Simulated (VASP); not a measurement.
Level of theory: LDA (Ceperley-Alder, Perdew-Zunger), VASP's LDA PAW potentials (set 64) (plane waves; VASP 6.6.1).

A VASP calculation is set up with these files.

### KPOINTS
```
Automatic mesh
0
Gamma
5 5 4
0 0 0
```

### INCAR
```
ALGO  =  Normal
EDIFF  =  1E-6
EDIFFG  =  -0.01
ENCUT  =  500
IBRION  =  2
ISIF  =  3
ISMEAR  =  0
LASPH  =  T
LATTICE_CONSTRAINTS  =  .FALSE. .FALSE. .TRUE.
LCHARG  =  F
LMAXMIX  =  4
LREAL  =  F
LWAVE  =  F
NELM  =  100
NSW  =  30
PREC  =  Accurate
SIGMA  =  0.05
SYSTEM  =  CdTe
```

### POSCAR
```
CdTe
1.0
  4.5788577508   0.0000000000   0.0000000000
  0.0000000000   4.5788577508   0.0000000000
  0.0000000000   0.0000000000   6.3475925934
Cd Te
2 2
Cartesian
  0.0000000000   0.0000000000   0.0000000000
  2.2894288754   2.2894288754   3.1737962967
  2.2894288754   0.0000000000   1.5868981483
  0.0000000000   2.2894288754   4.7606944450
```

POTCAR, in this order: Cd Te (LDA.64 set). Program: vasp_std.

The resulting files:

File OSZICAR:
```
       N       E                     dE             d eps       ncg     rms          rms(c)
DAV:   1     0.229374497512E+03    0.22937E+03   -0.16156E+04   792   0.139E+03
DAV:   2    -0.965266967865E+00   -0.23034E+03   -0.22574E+03   900   0.330E+02
DAV:   3    -0.124315107365E+02   -0.11466E+02   -0.11440E+02   936   0.765E+01
DAV:   4    -0.125735338306E+02   -0.14202E+00   -0.14200E+00   996   0.757E+00
DAV:   5    -0.125750315163E+02   -0.14977E-02   -0.14976E-02   954   0.789E-01    0.864E+00
DAV:   6    -0.121323214137E+02    0.44271E+00   -0.10632E+00   904   0.113E+01    0.674E+00
DAV:   7    -0.120926646331E+02    0.39657E-01   -0.36127E-01   840   0.337E+00    0.226E+00
DAV:   8    -0.120877655375E+02    0.48991E-02   -0.35678E-02   834   0.221E+00    0.787E-01
DAV:   9    -0.120873663581E+02    0.39918E-03   -0.37368E-03   894   0.643E-01    0.221E-01
DAV:  10    -0.120872321165E+02    0.13424E-03   -0.53142E-04   890   0.225E-01    0.758E-02
DAV:  11    -0.120872303441E+02    0.17723E-05   -0.22560E-04   846   0.142E-01    0.244E-02
DAV:  12    -0.120872277893E+02    0.25548E-05   -0.23890E-05   852   0.534E-02    0.159E-02
DAV:  13    -0.120872284880E+02   -0.69866E-06   -0.39760E-06   856   0.990E-03
   1 F= -.12087228E+02 E0= -.12087228E+02  d E =-.120872E+02
       N       E                     dE             d eps       ncg     rms          rms(c)
DAV:   1    -0.120874498451E+02   -0.22206E-03   -0.63524E-03   846   0.758E-01    0.105E-01
DAV:   2    -0.120872804075E+02    0.16944E-03   -0.48068E-04   906   0.288E-01    0.376E-02
DAV:   3    -0.120872576082E+02    0.22799E-04   -0.44950E-05   846   0.563E-02    0.295E-02
DAV:   4    -0.120872512295E+02    0.63787E-05   -0.82641E-06   870   0.245E-02    0.477E-03
DAV:   5    -0.120872508635E+02    0.36597E-06   -0.14378E-06   444   0.142E-02
   2 F= -.12087251E+02 E0= -.12087251E+02  d E =-.223755E-04
```

### OUTCAR
```
------------------------ aborting loop because EDIFF is reached ----------------------------------------
  FORCE on cell =-STRESS in cart. coord.  units (eV):
  Direction    XX          YY          ZZ          XY          YZ          ZX
  --------------------------------------------------------------------------------------
  Total       -0.2440477     -0.2440477     -0.0179284      0.0000000      0.0000000     -0.0000000
  in kB       -2.9400665     -2.9400665     -0.2159848      0.0000000      0.0000000     -0.0000000
  external PRESSURE =      -2.0320392 kB  Pullay stress =       0.0000000 kB
  volume of cell :      132.99
      direct lattice vectors                 reciprocal lattice vectors
     4.578857751  0.000000000  0.000000000     0.218395079  0.000000000  0.000000000
     0.000000000  4.578857751  0.000000000     0.000000000  0.218395079  0.000000000
     0.000000000  0.000000000  6.343278739     0.000000000  0.000000000  0.157647179
  FREE ENERGIE OF THE ION-ELECTRON SYSTEM (eV)
  ---------------------------------------------------
  free  energy   TOTEN  =       -12.0872508635 eV

  energy  without entropy=      -12.0872508635  energy(sigma->0) =      -12.08725086

 reached required accuracy - stopping structural energy minimisation
```
(Selected blocks of OUTCAR.)

CONTCAR:
```
CdTe
   1.00000000000000
     4.5788577508000001    0.0000000000000000    0.0000000000000000
     0.0000000000000000    4.5788577508000001    0.0000000000000000
     0.0000000000000000    0.0000000000000000    6.3432787387970491
  Cd              Te
     2     2
Direct
     0.0000000000000000    1.0000000000000000    1.0000000000000000
     0.5000000000000000    0.5000000000000000    0.5000000000000000
     0.5000000000000000    1.0000000000000000    0.2500000000000000
     0.0000000000000000    0.5000000000000000    0.7500000000000000
```

The compound is CdTe in the zinc blende structure. This cell is a film held at an in-plane strain of +1 % and +1 %. Symmetry was kept, so distortions that lower it aren't found.
